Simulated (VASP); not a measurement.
Level of theory: LDA (Ceperley-Alder, Perdew-Zunger), VASP's LDA PAW potentials (set 64) (plane waves; VASP).

A VASP calculation is set up with these files.

**INCAR**
```
SYSTEM = La
PREC = Accurate; ENCUT = 500; LREAL = .FALSE.
LASPH = .TRUE.
EDIFF = 1E-6; NELM = 100; ALGO = Normal
LMAXMIX = 6
ISMEAR = 1; SIGMA = 0.1
IBRION = 2; NSW = 40; ISIF = 3
EDIFFG = -0.02; PSTRESS = 50
LWAVE = .FALSE.; LCHARG = .FALSE.
```

KPOINTS:
```
Automatic mesh
0
Gamma
10 10 3
0 0 0
```

### POSCAR
```
La
1.0
  1.7209453130  -2.9807649221   0.0000000000
  1.7209453130   2.9807649221   0.0000000000
  0.0000000000   0.0000000000  10.9848081316
La
4
Cart
  0.0000000000   0.0000000000   5.4924040658
  0.0000000000   0.0000000000  10.9848081316
  1.7209453130   0.9935902945   2.7462020329
  1.7209453130  -0.9935902945   8.2386060987
```

POTCAR, in this order: La (LDA.64 set). Program: vasp_std.

The run wrote:

OUTCAR:
```
 ion  position               nearest neighbor table
   1  0.000  0.000  0.500-   3 3.39   4 3.39   4 3.39   3 3.39   4 3.39   3 3.39
   2  0.000  0.000  0.000-   3 3.39   4 3.39   4 3.39   3 3.39   4 3.39   3 3.39
   3  0.333  0.667  0.250-   1 3.39   2 3.39   1 3.39   2 3.39   1 3.39   2 3.39
   4  0.667  0.333  0.750-   1 3.39   2 3.39   1 3.39   2 3.39   1 3.39   2 3.39
  LATTYP: Found a hexagonal cell.
 ALAT       =     3.4418908017
 C/A-ratio  =     3.1915039623
 Subroutine PRICEL returns:
 Original cell was already a primitive cell.
 Subroutine GETGRP returns: Found 24 space group operations
The static configuration has the point symmetry D_3d.
 The point group associated with its full space group is D_6h.
The dynamic configuration has the point symmetry D_3d.
 Subroutine INISYM returns: Found 24 space group operations
 Subroutine IBZKPT returns following result:
 Found     28 irreducible k-points:

 Following reciprocal coordinates:
            Coordinates               Weight
  0.000000  0.000000  0.000000      1.000000
  0.100000 -0.000000  0.000000      6.000000
  0.200000 -0.000000  0.000000      6.000000
  0.300000 -0.000000  0.000000      6.000000
  0.400000 -0.000000  0.000000      6.000000
...
```

**OSZICAR**
```
       N       E                     dE             d eps       ncg     rms          rms(c)
DAV:   1     0.552208453814E+03    0.55221E+03   -0.14438E+04  1480   0.241E+03
DAV:   2     0.111427932654E+03   -0.44078E+03   -0.43481E+03  2160   0.476E+02
DAV:   3    -0.453538307610E+01   -0.11596E+03   -0.11496E+03  2716   0.296E+02
DAV:   4    -0.196522191109E+02   -0.15117E+02   -0.14941E+02  2704   0.110E+02
DAV:   5    -0.219586888678E+02   -0.23065E+01   -0.22173E+01  2888   0.334E+01    0.733E+00
DAV:   6    -0.221195780826E+02   -0.16089E+00   -0.36933E+00  2744   0.143E+01    0.367E+00
DAV:   7    -0.220862096541E+02    0.33368E-01   -0.65638E-01  2776   0.519E+00    0.816E-01
DAV:   8    -0.220930038457E+02   -0.67942E-02   -0.10811E-01  2880   0.201E+00    0.361E-01
DAV:   9    -0.220943909498E+02   -0.13871E-02   -0.17339E-02  2664   0.791E-01    0.122E-01
DAV:  10    -0.220946235975E+02   -0.23265E-03   -0.29016E-03  2768   0.298E-01    0.347E-02
DAV:  11    -0.220946403506E+02   -0.16753E-04   -0.57527E-04  2664   0.111E-01    0.235E-02
DAV:  12    -0.220946643280E+02   -0.23977E-04   -0.13741E-04  2216   0.570E-02    0.147E-02
DAV:  13    -0.220946670482E+02   -0.27202E-05   -0.40184E-05  1696   0.341E-02    0.273E-03
DAV:  14    -0.220946683146E+02   -0.12663E-05   -0.12677E-05  1544   0.173E-02    0.696E-04
DAV:  15    -0.220946687458E+02   -0.43116E-06   -0.43132E-06  1400   0.120E-02
   1 F= -.18577634E+02 E0= -.18578037E+02  d E =-.185776E+02
       N       E                     dE             d eps       ncg     rms          rms(c)
DAV:   1    -0.220883628994E+02    0.63054E-02   -0.62930E-02  2366   0.325E+00    0.210E-01
DAV:   2    -0.220869440559E+02    0.14188E-02   -0.56219E-03  2356   0.874E-01    0.856E-02
DAV:   3    -0.220866375911E+02    0.30646E-03   -0.18571E-03  2512   0.393E-01    0.209E-02
DAV:   4    -0.220866397309E+02   -0.21397E-05   -0.15438E-04  2576   0.126E-01    0.920E-03
DAV:   5    -0.220866424108E+02   -0.26799E-05   -0.26871E-05  2664   0.366E-02    0.888E-03
DAV:   6    -0.220866430758E+02   -0.66501E-06   -0.72946E-06  1742   0.248E-02
   2 F= -.18577742E+02 E0= -.18578057E+02  d E =-.108263E-03
```

### OUTCAR
```
------------------------ aborting loop because EDIFF is reached ----------------------------------------
  FORCE on cell =-STRESS in cart. coord.  units (eV):
  Direction    XX          YY          ZZ          XY          YZ          ZX
  --------------------------------------------------------------------------------------
  Total        3.5198563      3.5198568      3.5571960      0.0000000      0.0000000      0.0000000
  in kB       50.1561062     50.1561135     50.6881775      0.0000000      0.0000000      0.0000000
  external PRESSURE =       0.3334657 kB  Pullay stress =      50.0000000 kB
  volume of cell :      112.44
      direct lattice vectors                 reciprocal lattice vectors
     1.719002058 -2.977399122  0.000000000     0.290866435 -0.167931802 -0.000000000
     1.719002058  2.977399122 -0.000000000     0.290866435  0.167931802 -0.000000000
     0.000000000  0.000000000 10.984195476    -0.000000000  0.000000000  0.091039895
 POSITION                                       TOTAL-FORCE (eV/Angst)
 -----------------------------------------------------------------------------------
      3.43800      0.00000      5.49210        -0.000000     -0.000000      0.000000
      3.43800      0.00000      0.00000        -0.000000     -0.000000      0.000000
      1.71900      0.99247      2.74605        -0.000000      0.000000     -0.000000
      1.71900     -0.99247      8.23815         0.000000      0.000000      0.000000
 -----------------------------------------------------------------------------------
    total drift:                                0.000000      0.000000      0.000000
  FREE ENERGIE OF THE ION-ELECTRON SYSTEM (eV)
  ---------------------------------------------------
  free  energy   TOTEN  =       -22.0866430758 eV

  energy  without entropy=      -22.0875892331  energy(sigma->0) =      -22.08695846
  enthalpy is  TOTEN    =       -18.5777420117 eV   P V=        3.5089010641

 reached required accuracy - stopping structural energy minimisation
```
(Selected blocks of OUTCAR.)

File CONTCAR:
```
La
   1.00000000000000
     1.7190020577882388   -2.9773991218699312    0.0000000000000000
     1.7190020577882388    2.9773991218699312   -0.0000000000000000
     0.0000000000000000    0.0000000000000000   10.9841954755042224
  La
     4
Direct
     1.0000000000000000    1.0000000000000000    0.5000000000000000
     1.0000000000000000    1.0000000000000000    0.0000000000000000
     0.3333330000000032    0.6666669999999968    0.2500000000000000
     0.6666669999999968    0.3333330000000032    0.7500000000000000
```

OUTCAR:
```
 val. band max:       10.7614441486   @ k =   0.2000   0.2000   0.3333

 cond. band min:      10.7815585693   @ k =   0.1000   0.1000   0.3333


 Fermi energy:        10.7733649137

 k-point     1 :       0.0000    0.0000    0.0000
  band No.  band energies     occupation
      1     -21.9366      2.00000
      2     -21.6525      2.00000
      3     -21.6415      2.00000
      4     -21.3299      2.00000
      5      -7.0563      2.00000
      6      -5.6728      2.00000
      7      -5.6616      2.00000
      8      -4.4907      2.00000
      9      -4.4907      2.00000
     10      -4.2933      2.00000
     11      -4.2933      2.00000
     12      -4.2812      2.00000
     13      -4.2812      2.00000
     14      -4.0728      2.00000
     15      -4.0728      2.00000
     16      -3.9865      2.00000
     17       7.9884      2.00000
     18       8.5744      2.00000
     19       9.1576      2.00000
     20       9.1978      2.00000
     21      11.5320     -0.00000
     22      11.8062     -0.00000
     23      11.9390     -0.00000
     24      11.9589     -0.00000
     25      11.9808     -0.00000
     26      12.0107     -0.00000

 k-point     2 :       0.1000   -0.0000    0.0000
  band No.  band energies     occupation
      1     -21.8936      2.00000
      2     -21.6199      2.00000
      3     -21.6089      2.00000
      4     -21.3100      2.00000
      5      -6.9751      2.00000
      6      -5.7044      2.00000
      7      -5.6935      2.00000
      8      -4.7322      2.00000
      9      -4.5685      2.00000
     10      -4.4610      2.00000
     11      -4.4586      2.00000
     12      -4.3463      2.00000
     13      -4.3337      2.00000
     14      -4.3076      2.00000
     15      -4.0979      2.00000
     16      -4.0270      2.00000
     17       8.3757      2.00000
     18       8.9218      2.00000
     19       9.5072      2.00000
     20       9.5729      2.00000
     21      10.8409      0.09837
     22      11.1941     -0.00000
...
```

The compound is La in the dhcp structure. This run relaxes it under an external pressure of 5 GPa. Symmetry was kept, so distortions that lower it aren't found.
